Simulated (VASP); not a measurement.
Output of a VASP run:

File OSZICAR:
```
...
DAV:   8    -0.183394052748E+02   -0.31366E-02   -0.47902E-02  1212   0.116E+00    0.725E-01
DAV:   9    -0.183371565759E+02    0.22487E-02   -0.10490E-02  1340   0.607E-01    0.457E-01
DAV:  10    -0.183377106923E+02   -0.55412E-03   -0.46391E-03  1240   0.422E-01    0.172E-01
DAV:  11    -0.183376091500E+02    0.10154E-03   -0.68139E-04  1388   0.167E-01    0.935E-02
DAV:  12    -0.183376196010E+02   -0.10451E-04   -0.12657E-04  1184   0.568E-02    0.751E-02
DAV:  13    -0.183376456649E+02   -0.26064E-04   -0.76796E-05  1188   0.359E-02    0.447E-02
DAV:  14    -0.183376515217E+02   -0.58568E-05   -0.11238E-05   820   0.192E-02
   1 F= -.20109038E+02 E0= -.20109038E+02  d E =-.201090E+02
       N       E                     dE             d eps       ncg     rms          rms(c)
DAV:   1    -0.183423502456E+02   -0.47046E-02   -0.23354E-01  1092   0.294E+00    0.397E-01
DAV:   2    -0.183391769048E+02    0.31733E-02   -0.11704E-02  1228   0.101E+00    0.223E-01
DAV:   3    -0.183379537240E+02    0.12232E-02   -0.17992E-03  1488   0.272E-01    0.128E-01
DAV:   4    -0.183374267458E+02    0.52698E-03   -0.65217E-04  1340   0.247E-01    0.296E-02
DAV:   5    -0.183374108773E+02    0.15869E-04   -0.27225E-04  1400   0.137E-01    0.204E-02
DAV:   6    -0.183374147485E+02   -0.38712E-05   -0.20085E-05   724   0.522E-02
   2 F= -.20110915E+02 E0= -.20110915E+02  d E =-.187689E-02
       N       E                     dE             d eps       ncg     rms          rms(c)
DAV:   1    -0.183518484267E+02   -0.14438E-01   -0.80844E-01  1068   0.548E+00    0.732E-01
DAV:   2    -0.183407018370E+02    0.11147E-01   -0.40741E-02  1232   0.186E+00    0.420E-01
DAV:   3    -0.183365768929E+02    0.41249E-02   -0.61441E-03  1436   0.462E-01    0.242E-01
DAV:   4    -0.183347274050E+02    0.18495E-02   -0.25009E-03  1644   0.386E-01    0.566E-02
DAV:   5    -0.183346363343E+02    0.91071E-04   -0.71195E-04  1428   0.219E-01    0.391E-02
DAV:   6    -0.183346407330E+02   -0.43987E-05   -0.72582E-05  1120   0.756E-02
   3 F= -.20112041E+02 E0= -.20112041E+02  d E =-.300290E-02
       N       E                     dE             d eps       ncg     rms          rms(c)
DAV:   1    -0.183345415515E+02    0.94783E-04   -0.78983E-04  1112   0.175E-01    0.206E-02
DAV:   2    -0.183345405098E+02    0.10417E-05   -0.46886E-05  1168   0.746E-02    0.143E-02
DAV:   3    -0.183345474306E+02   -0.69209E-05   -0.58266E-06   628   0.220E-02    0.896E-03
DAV:   4    -0.183345719940E+02   -0.24563E-04   -0.10185E-05   704   0.257E-02    0.361E-03
DAV:   5    -0.183345914471E+02   -0.19453E-04   -0.41758E-06   576   0.170E-02    0.230E-03
DAV:   6    -0.183346052945E+02   -0.13847E-04   -0.11107E-06   592   0.684E-03    0.147E-03
DAV:   7    -0.183346278982E+02   -0.22604E-04   -0.32573E-06   700   0.704E-03    0.728E-04
DAV:   8    -0.183346330759E+02   -0.51777E-05   -0.10465E-06   596   0.394E-03
   4 F= -.20112155E+02 E0= -.20112155E+02  d E =-.311680E-02
       N       E                     dE             d eps       ncg     rms          rms(c)
DAV:   1    -0.183345129174E+02    0.11498E-03   -0.21431E-02  1068   0.788E-01    0.449E-02
DAV:   2    -0.183345663802E+02   -0.53463E-04   -0.98899E-04  1388   0.266E-01    0.221E-02
DAV:   3    -0.183345582561E+02    0.81241E-05   -0.29605E-05   988   0.499E-02    0.104E-02
DAV:   4    -0.183345569359E+02    0.13202E-05   -0.13091E-05   608   0.285E-02
   5 F= -.20112327E+02 E0= -.20112327E+02  d E =-.171818E-03
```

### OUTCAR
```
------------------------ aborting loop because EDIFF is reached ----------------------------------------
 Edisp (eV)   -1.77777
  FORCE on cell =-STRESS in cart. coord.  units (eV):
  Direction    XX          YY          ZZ          XY          YZ          ZX
  --------------------------------------------------------------------------------------
  Total      -0.23759    -0.23759    -0.25407    -0.00000    -0.00000     0.00000
  in kB      -0.97596    -0.97596    -1.04368    -0.00000    -0.00000     0.00000
  external pressure =       -1.00 kB  Pullay stress =        0.00 kB
  volume of cell :      390.03
      direct lattice vectors                 reciprocal lattice vectors
     4.359844416 -0.000000000  0.000000000     0.229365983  0.132424521 -0.000000000
    -2.179922208  3.775735762 -0.000000000     0.000000000  0.264849042 -0.000000000
     0.000000000  0.000000000 23.693481217     0.000000000  0.000000000  0.042205702
 POSITION                                       TOTAL-FORCE (eV/Angst)
 -----------------------------------------------------------------------------------
     -0.00000      2.51716      9.79676         0.000000     -0.000000      0.011050
      0.00000      0.00000     13.89673        -0.000000      0.000000     -0.011050
      0.00000      0.00000      8.05764         0.000000      0.000000      0.016630
      2.17992      1.25858     11.84674         0.000000     -0.000000      0.000000
     -0.00000      2.51716     15.63584        -0.000000     -0.000000     -0.016630
 -----------------------------------------------------------------------------------
    total drift:                                0.002321     -0.001340      0.000690
  FREE ENERGIE OF THE ION-ELECTRON SYSTEM (eV)
  ---------------------------------------------------
  free  energy   TOTEN  =       -20.1123268617 eV

  energy  without entropy=      -20.1123268617  energy(sigma->0) =      -20.11232686

 reached required accuracy - stopping structural energy minimisation
```
(Selected blocks of OUTCAR.)

**POSCAR**
```
Bi2Te3 monolayer
1
    4.3834701858     0.0000000000     0.0000000000
   -2.1917350929     3.7961962685     0.0000000000
    0.0000000000     0.0000000000    23.4387660885
Bi Te
2 3
Direct
  0.3333330000   0.6666670000   0.4135800000
  0.0000000000   0.0000000000   0.5864200000
  0.0000000000   0.0000000000   0.3401240000
  0.6666670000   0.3333330000   0.5000000000
  0.3333330000   0.6666670000   0.6598760000
```

**Question.** Reconstruct the remaining input files.

**Answer.** One answer among several that fit: the input of the run itself, PBE GGA with D3 dispersion (Becke-Johnson damping), plane waves, VASP's PBE PAW potentials (set 64).

### INCAR
```
SYSTEM = Bi2Te3 monolayer
PREC = Normal; ENCUT = 400; LREAL = .FALSE.
LASPH = .TRUE.
EDIFF = 1E-5; NELM = 100; NELMIN = 4
ALGO = Normal; LMAXMIX = 4
ISMEAR = 0; SIGMA = 0.05
GGA = PE; IVDW = 12
IBRION = 2; NSW = 50; ISIF = 4
EDIFFG = -0.03
LWAVE = .TRUE.; LCHARG = .FALSE.
```

KPOINTS:
```
Automatic mesh
0
Gamma
  12 12 1
0 0 0
```

POTCAR, in this order: Bi_d Te (PBE.64 set). Program: vasp_std.

The cell is a sheet with vacuum, built from Bi2Te3 (tetradymite).
